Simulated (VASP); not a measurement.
# CO2 in VASP: a series of runs

The runs below take CO2 through single point, relaxation of the atoms, molecular dynamics, with LDA.

Everything below comes from runs of VASP 6.6.1. Logs are shortened: lines on timing, memory, paths and dates and some standing lists are left out, and cuts for length are marked.

**1. The cell of the first run**

The cell holds a disordered packing, 24 atoms: a = 8.082 Å, b = 8.082 Å, c = 8.082 Å, α = 90.00°, β = 90.00°, γ = 90.00°.

**2. Single point, LDA**

File INCAR:

```
  PREC = Accurate
  ENCUT = 520
  EDIFF = 1E-6
  ISMEAR = -1
  SIGMA = 0.05
  LREAL = Auto
  LASPH = True
  NELM = 100
  ALGO = Normal
  ISIF = 2
  LWAVE = False
  LCHARG = False
  GGA = CA
  NBANDS = 82
```

File KPOINTS:

```
regular mesh
0
Gamma
  1 1 1
```

File POSCAR:

```
CO2
1.0
    8.0824800000      0.0000000000      0.0000000000
    0.0000000000      8.0824800000      0.0000000000
    0.0000000000      0.0000000000      8.0824800000
C O
8 16
Direct
    0.8547995170      0.7500791836      0.6893305025
    0.3191223486      0.9989136998      0.2196974196
    0.7128505112      0.0340118380      0.9489537865
    0.6981149350      0.3281294850      0.5910190931
   -0.1283269492      0.0831304253      0.3363942750
    0.1713459235      0.6311057992      0.4103443498
    0.5803045600      0.3950396413      0.1567588166
    0.1638729697      0.1802293356      0.6614801398
    0.9495229187      0.8146509487      0.7843632153
    0.7628970316      0.6715884234      0.6040472726
    0.3245538498      1.0299932694      0.3647395354
    0.3102018192      0.9951153606      0.0761152518
    0.6943042235     -0.0180266453      1.0849640209
    0.7182820125      0.0907765933      0.8160985242
    0.8336550168      0.3025309064      0.5620799557
    0.5551390167      0.3578975760      0.6075239283
   -0.0227776623      0.1172041255      0.2492304342
   -0.2245474161      0.0466440993      0.4342973939
    0.0997589849      0.6059773733      0.5290084232
    0.2349650107      0.6642144490      0.2885624214
    0.4846655977      0.3575758925      0.0535726658
    0.6692129148      0.4230879631      0.2633473884
    0.1086547693      0.0749398699      0.7344899090
    0.2087230652      0.2782685512      0.5644802090
```

Potentials or basis: VASP PAW LDA potentials, release 64 (C, O).

On the command line:

```bash
$ cat potpaw_LDA.64/C/POTCAR potpaw_LDA.64/O/POTCAR > POTCAR
$ mpirun -np 1 vasp_gam > vasp.out
```

OUTCAR:

```text
PREC = Accurate
   ENCUT = 520
   EDIFF = 1E-6
   ISMEAR = -1
   LREAL = Auto
   LASPH = True
   NELM = 100
   ISIF = 2
   GGA = CA

 ion  position               nearest neighbor table
   1  0.855  0.750  0.689-  10 1.20   9 1.20
   2  0.319  0.999  0.220-  12 1.16  11 1.20
   3  0.713  0.034  0.949-  14 1.17  13 1.19
   4  0.698  0.328  0.591-  15 1.14  16 1.19
   5  0.872  0.083  0.336-  17 1.14  18 1.15
   6  0.171  0.631  0.410-  19 1.14  20 1.14
   7  0.580  0.395  0.157-  22 1.14  21 1.18
   8  0.164  0.180  0.661-  23 1.13  24 1.17
   9  0.950  0.815  0.784-   1 1.20
  10  0.763  0.672  0.604-   1 1.20
  11  0.325  0.030  0.365-   2 1.20
  12  0.310  0.995  0.076-   2 1.16
  13  0.694  0.982  0.085-   3 1.19
  14  0.718  0.091  0.816-   3 1.17
[... 8 lines left out ...]
  23  0.109  0.075  0.734-   8 1.13
  24  0.209  0.278  0.564-   8 1.17

  LATTYP: Found a simple cubic cell.
 ALAT       =     8.0824800000

  Lattice vectors:

 A1 = (   8.0824800000,   0.0000000000,   0.0000000000)
 A2 = (   0.0000000000,   8.0824800000,   0.0000000000)
 A3 = (   0.0000000000,   0.0000000000,   8.0824800000)

Analysis of symmetry for initial positions (statically):
=====================================================================
 Subroutine PRICEL returns:
 Original cell was already a primitive cell.

 Routine SETGRP: Setting up the symmetry group for a
 simple cubic supercell.

 Subroutine GETGRP returns: Found  1 space group operations
 (whereof  1 operations were pure point group operations)
 out of a pool of 48 trial point group operations.

The static configuration has the point symmetry C_1 .

Analysis of symmetry for dynamics (positions and initial velocities):
=====================================================================
 Subroutine PRICEL returns:
 Original cell was already a primitive cell.

 Routine SETGRP: Setting up the symmetry group for a
 simple cubic supercell.

 Subroutine GETGRP returns: Found  1 space group operations
 (whereof  1 operations were pure point group operations)
 out of a pool of 48 trial point group operations.

The dynamic configuration has the point symmetry C_1 .

 Subroutine INISYM returns: Found  1 space group operations
 (whereof  1 operations are pure point group operations),
 and found     1 'primitive' translations

[... 113 lines left out ...]
   NELM   =    100;   NELMIN=  2; NELMDL= -5     # of ELM steps
   EDIFF  = 0.1E-05   stopping-criterion for ELM
   LREAL  =      T    real-space projection
   EDIFFG = 0.1E-04   stopping-criterion for IOM
   NSW    =      0    number of steps for IOM
   IBRION =     -1    ionic relax: 0-MD 1-quasi-New 2-CG
   NFREE  =      0    steps in history (QN), initial steepest desc. (CG)
   ISIF   =      2    stress and relaxation
   ISYM   =      2    0-nonsym 1-usesym 2-fastsym
   POTIM  = 0.5000    time-step for ionic-motion
   TEBEG  =    0.0;   TEEND  =   0.0 temperature during run
   PSTRESS=    0.0 pullay stress
   NELECT =     128.0000    total number of electrons
   NUPDOWN=      -1.0000    fix difference up-down
   EMIN   =  10.00;   EMAX   =-10.00  energy-range for DOS
   EFERMI =   0.00;   METHOD = LEGACY
   ISMEAR =    -1;   SIGMA  =   0.05  broadening in eV -4-tet -1-fermi 0-gaus
   EFERMI_NEDOS =   21; number of points for ismear=-14 and -15
   IALGO  =     38    algorithm
   IMIX   =      4    mixing-type and parameters
     AMIX     =   0.40;   BMIX     =  1.00
     AMIX_MAG =   1.60;   BMIX_MAG =  1.00
  volume/ion in A,a.u.               =      22.00       148.46
  Fermi-wavevector in a.u.,A,eV,Ry     =   1.020783  1.929001 14.177248  1.041998
  Thomas-Fermi vector in A             =   2.154372
   LORBIT       =      0    0 simple, 1 ext, 2 COOP (PROOUT), +10 PAW based schemes
   GGA     = CA    functional components
   LHFCALC =     F    Hartree Fock is set to
   AEXX    =    0.0000 exact exchange contribution
   IVDW    =     0    specifies the selected vdW correction
   LEPSILON=     F    determine dielectric tensor
   LRPA    =     F    only Hartree local field effects (RPA)
 non-spin polarized calculation
  energy-cutoff  :      520.00
  volume of cell :      528.00
 maximum number of plane-waves:      7074
   NGX = 31   NGY = 31   NGZ = 31

 number of electron     127.9999979 magnetization

 Free energy of the ion-electron system (eV)
  ---------------------------------------------------
  ext. energy  EPLUGINS =         0.00000000
  ---------------------------------------------------
  free energy    TOTEN  =      -196.52750469 eV

  energy without entropy =     -196.52750469  energy(sigma->0) =     -196.52750469

 E-fermi :  -3.8632     XC(G=0):  -6.3701

 val. band max:       -5.1604534243   @ k =   0.0000   0.0000   0.0000
 cond. band min:       0.6051264546   @ k =   0.0000   0.0000   0.0000
 fundamental gap:      5.7655798789
 Fermi energy:        -3.8631553056

 k-point     1 :       0.0000    0.0000    0.0000
  band No.  band energies     occupation
      1     -26.3086      2.00000
      2     -26.2162      2.00000
      3     -26.2077      2.00000
      4     -26.0747      2.00000
      5     -25.7508      2.00000
      6     -25.7106      2.00000
[... 68 lines left out ...]
     75       2.7074      0.00000
     76       2.7760      0.00000
 [bands above 76 left out]

------------------------ aborting loop because EDIFF is reached ----------------------------------------

  FORCE on cell =-STRESS in cart. coord.  units (eV):
  Direction    XX          YY          ZZ          XY          YZ          ZX
  --------------------------------------------------------------------------------------
  -------------------------------------------------------------------------------------
  Total        4.3940156      3.0578416      3.9427401      2.1614876     -4.7940195     -9.0282637
  in kB       13.3333188      9.2787966     11.9639561      6.5588759    -14.5471012    -27.3956054
  external PRESSURE =      11.5253572 kB  Pullay stress =       0.0000000 kB

 VOLUME and BASIS-vectors are now :
 -----------------------------------------------------------------------------
  energy-cutoff  :      520.00
  volume of cell :      528.00
      direct lattice vectors                 reciprocal lattice vectors
     8.082480000  0.000000000  0.000000000     0.123724401  0.000000000  0.000000000
     0.000000000  8.082480000  0.000000000     0.000000000  0.123724401  0.000000000
     0.000000000  0.000000000  8.082480000     0.000000000  0.000000000  0.123724401

 POSITION                                       TOTAL-FORCE (eV/Angst)
 -----------------------------------------------------------------------------------
      6.90890      6.06250      5.57150         0.635811     -0.675480      0.909496
      2.57930      8.07370      1.77570        -0.136376      1.761463      2.653794
      5.76160      0.27490      7.66990        -0.793034     -0.148592      1.101407
      5.64250      2.65210      4.77690        -4.728876      1.292281      0.198223
      7.04528      0.67190      2.71890        -0.439117     -0.509408      0.972897
      1.38490      5.10090      3.31660        -0.183667      0.209705     -0.097319
[... 16 lines left out ...]
      0.87820      0.60570      5.93650        -1.480464     -3.201841      3.172801
      1.68700      2.24910      4.56240         0.298009      0.339925      0.584806
 -----------------------------------------------------------------------------------
    total drift:                                0.014152     -0.025311      0.011085

  FREE ENERGIE OF THE ION-ELECTRON SYSTEM (eV)
  ---------------------------------------------------
  free  energy   TOTEN  =      -196.5275046864 eV

  energy  without entropy=     -196.5275046864  energy(sigma->0) =     -196.52750469
```

OSZICAR:

```text
N       E                     dE             d eps       ncg     rms          rms(c)
DAV:   1     0.125841276331E+04    0.12584E+04   -0.70918E+04   172   0.143E+03
DAV:   2    -0.766479588509E+02   -0.13351E+04   -0.13004E+04   214   0.358E+02
DAV:   3    -0.208437114187E+03   -0.13179E+03   -0.13102E+03   192   0.122E+02
[... 11 lines left out ...]
DAV:  15    -0.196527470076E+03   -0.53816E-04   -0.35068E-05   200   0.249E-02    0.993E-03
DAV:  16    -0.196527497454E+03   -0.27378E-04   -0.14767E-05   184   0.188E-02    0.498E-03
DAV:  17    -0.196527501451E+03   -0.39968E-05   -0.39946E-06   176   0.899E-03    0.283E-03
DAV:  18    -0.196527504020E+03   -0.25695E-05   -0.10003E-06   128   0.508E-03    0.125E-03
DAV:  19    -0.196527504686E+03   -0.66597E-06   -0.48362E-07   136   0.329E-03
   1 F= -.19652750E+03 E0= -.19652750E+03  d E =-.177359E-10
```

stdout:

```text
POSCAR found type information on POSCAR C O
 POSCAR found :  2 types and      24 ions
 scaLAPACK will be used
 LDA part: xc-table for (Slater(with rela. corr.)+CA(PZ))
 , standard interpolation
 POSCAR, INCAR and KPOINTS ok, starting setup
 FFT: planning ... GRIDC
 FFT: planning ... GRID_SOFT
 FFT: planning ... GRID
 WAVECAR not read
 entering main loop
```

It took 66 s on 1 thread of Intel Xeon Platinum 8259CL at 2.50GHz (Skylake/Cascade Lake), shared host; peak memory 0.35 GiB.

Results:

* Free energy: -196.5275 eV
* Pressure: 1.2 GPa
* Largest force: 5.208 eV/Å

Forces on the atoms (eV/Å):
```
C    0.636 -0.675  0.909
C   -0.136  1.761  2.654
C   -0.793 -0.149  1.101
C   -4.729  1.292  0.198
C   -0.439 -0.509  0.973
C   -0.184  0.210 -0.097
C   -2.429 -1.097 -2.038
C    1.318  3.229 -3.868
O   -2.373 -1.319 -2.123
O    1.444  1.714  1.296
O    0.034 -1.216 -2.365
O    0.116 -0.636 -0.349
O    0.434  0.413 -1.432
O    0.239 -0.253  0.329
O    3.196  0.097  0.101
O    1.743 -0.482  0.163
O    2.322  0.937 -2.305
O   -1.929 -1.286  0.946
O   -1.466 -0.722  2.849
O    1.747  0.547 -2.752
O    0.593  0.299  0.262
O    1.838  0.705  1.787
O   -1.480 -3.202  3.173
O    0.298  0.340  0.585
```

Stress tensor (GPa, compression positive):
```
 1.33  0.66 -2.74
 0.66  0.93 -1.45
-2.74 -1.45  1.20
```

Levels at points of the mesh, in eV from the Fermi level:
```tsv
k point	band 62	band 63	band 64	band 65	band 66	band 67
(0.00, 0.00, 0.00)	-1.47	-1.39	-1.30	4.47	5.57	5.71
```

Caveat: the k points lie up to 0.78 Å⁻¹ apart; the atoms stand as in a frame of molecular dynamics.

**3. Relaxation of the atoms, LDA**

File INCAR:

```
PREC = Accurate
ENCUT = 520
EDIFF = 1E-6
ISMEAR = -1
SIGMA = 0.05
LREAL = Auto
LASPH = T
NELM = 80
ALGO = Normal
ISIF = 2
LWAVE = F
LCHARG = F
IBRION = 2
NSW = 35
EDIFFG = -0.3
```

File KPOINTS:

```
Automatic mesh
0
Gamma
  1 1 1
```

File POSCAR:

```
CO2
1.0
    8.0824800000      0.0000000000      0.0000000000
    0.0000000000      8.0824800000      0.0000000000
    0.0000000000      0.0000000000      8.0824800000
C O
8 16
Direct
    0.7598634000      0.7217005000      0.5586151000
    0.3570810000      0.9952218000      0.0893909000
    0.7003682000      0.0948950000      0.7351320000
    0.7324193000      0.4194714000      0.6963615000
    0.0166888000      0.1329605000      0.3746013000
    0.0837265000      0.6188201000      0.4746547000
    0.6553217000      0.3701738000      0.2067472000
    0.2321023000      0.2999979000      0.7315498000
    0.7511545000      0.7276119000      0.7040635000
    0.7685724000      0.7157891000      0.4131667000
    0.3647744000      1.0524841000      0.2232858000
    0.3493876000      0.9379595000     -0.0445041000
    0.6861928000      0.0880903000      0.8801105000
    0.7145436000      0.1016996000      0.5901534000
    0.8724918000      0.4130362000      0.6563079000
    0.5923467000      0.4259066000      0.7364152000
    0.0047540000      0.2053383000      0.2485654000
    0.0286236000      0.0605827000      0.5006371000
    0.1280446000      0.6388038000      0.6121414000
    0.0394084000      0.5988365000      0.3371680000
    0.6502090000      0.4564202000      0.0892676000
    0.6604344000      0.2839274000      0.3242267000
    0.2318824000      0.2999657000      0.8773784000
    0.2323222000      0.3000301000      0.5857213000
```

Potentials or basis: VASP PAW LDA potentials, release 64 (C, O).

On the command line:

```bash
$ cat potpaw_LDA.64/C/POTCAR potpaw_LDA.64/O/POTCAR > POTCAR
$ mpirun -np 1 vasp_gam > vasp.out
```

It took 9 min on 1 thread of Intel Xeon Platinum 8259CL at 2.50GHz (Skylake/Cascade Lake), shared host; peak memory 0.36 GiB.

Results (log left out):

* Free energy: -197.4330 eV
* Energy gained by relaxing: 19.4 meV/atom
* Ionic steps: 16
* Pressure after relaxing: -0.3 GPa
* Largest force after relaxing: 0.264 eV/Å

Forces on the atoms (eV/Å):
```
C    0.034  0.060  0.083
C    0.009  0.093  0.053
C   -0.069 -0.185  0.038
C    0.247  0.038 -0.084
C    0.014  0.080 -0.079
C    0.045 -0.039 -0.134
C    0.046  0.033 -0.051
C   -0.021  0.014  0.106
O    0.000 -0.113 -0.007
O    0.018 -0.015 -0.066
O   -0.035 -0.001 -0.007
O    0.008 -0.030 -0.109
O    0.024  0.044  0.030
O   -0.122  0.087  0.053
O   -0.117  0.011  0.033
O   -0.169  0.002 -0.003
O    0.016 -0.020  0.059
O    0.012 -0.140  0.011
O   -0.040  0.085  0.028
O    0.023 -0.020  0.101
O    0.026 -0.006 -0.040
O   -0.009  0.026  0.116
O    0.033 -0.029 -0.027
O    0.026  0.024 -0.104
```

Stress tensor (GPa, compression positive):
```
-0.40 -0.02 -0.03
-0.02  0.08 -0.09
-0.03 -0.09 -0.43
```

Step by step:
| step | energy change (eV) | largest force (eV/Å) | pressure (GPa) |
| --- | --- | --- | --- |
| 1 | 0.0000 | 1.4012 | -1.83 |
| 2 | 1.7431 | 8.5257 | 9.54 |
| 3 | -0.1035 | 0.8103 | 0.22 |
| 4 | 0.2385 | 6.7036 | 1.79 |
| 5 | -0.1150 | 0.5631 | 0.43 |
| 6 | -0.1852 | 0.5141 | 0.19 |
| 7 | -0.2627 | 0.9546 | -0.65 |
| 8 | -0.2846 | 0.7082 | -0.51 |
| 9 | -0.2887 | 1.0104 | -0.41 |
| 10 | -0.3195 | 0.6442 | -0.12 |
| 11 | -0.3567 | 1.0174 | 0.70 |
| 12 | -0.3835 | 0.8697 | 0.61 |
| 13 | -0.4355 | 0.8982 | 0.32 |
| 14 | -0.3993 | 3.5490 | -0.35 |
| 15 | -0.4453 | 1.6891 | 0.13 |
| 16 | -0.4660 | 0.2641 | -0.25 |

Final structure:
```yaml
crystal:
  lattice:
    - [8.08248, 0.00000, 0.00000]
    - [0.00000, 8.08248, 0.00000]
    - [0.00000, 0.00000, 8.08248]
  atoms:
    - { symbol: C, position: [0.74521, 0.74656, 0.55977] }
    - { symbol: C, position: [0.35599, 0.99787, 0.08702] }
    - { symbol: C, position: [0.69327, 0.07976, 0.74302] }
    - { symbol: C, position: [0.72998, 0.41217, 0.69785] }
    - { symbol: C, position: [0.01822, 0.12677, 0.37201] }
    - { symbol: C, position: [0.10169, 0.61391, 0.46992] }
    - { symbol: C, position: [0.65699, 0.37311, 0.20556] }
    - { symbol: C, position: [0.23681, 0.30432, 0.73218] }
    - { symbol: O, position: [0.75080, 0.76022, 0.70374] }
    - { symbol: O, position: [0.73955, 0.72899, 0.41657] }
    - { symbol: O, position: [0.36170, 0.05373, 0.22041] }
    - { symbol: O, position: [0.35024, 0.94158, 0.95424] }
    - { symbol: O, position: [0.68746, 0.08564, 0.88721] }
    - { symbol: O, position: [0.69899, 0.07661, 0.59843] }
    - { symbol: O, position: [0.86975, 0.40542, 0.66012] }
    - { symbol: O, position: [0.59064, 0.41740, 0.73453] }
    - { symbol: O, position: [0.00774, 0.20924, 0.25385] }
    - { symbol: O, position: [0.02798, 0.04330, 0.48975] }
    - { symbol: O, position: [0.12796, 0.64945, 0.60764] }
    - { symbol: O, position: [0.07525, 0.57984, 0.33188] }
    - { symbol: O, position: [0.65378, 0.45360, 0.08568] }
    - { symbol: O, position: [0.65937, 0.29265, 0.32566] }
    - { symbol: O, position: [0.23093, 0.29581, 0.87623] }
    - { symbol: O, position: [0.24243, 0.31177, 0.58789] }
```

Levels at points of the mesh, in eV from the Fermi level:
| k point | band 62 | band 63 | band 64 | band 65 | band 66 | band 67 |
| --- | --- | --- | --- | --- | --- | --- |
| (0.00, 0.00, 0.00) | -1.48 | -1.36 | -1.29 | 4.93 | 5.92 | 6.23 |

Caveat: the k points lie up to 0.78 Å⁻¹ apart; the relaxation stopped at a loose force limit of 0.3 eV/Å, so its end isn't a converged minimum.

[end of part 1 of 2]
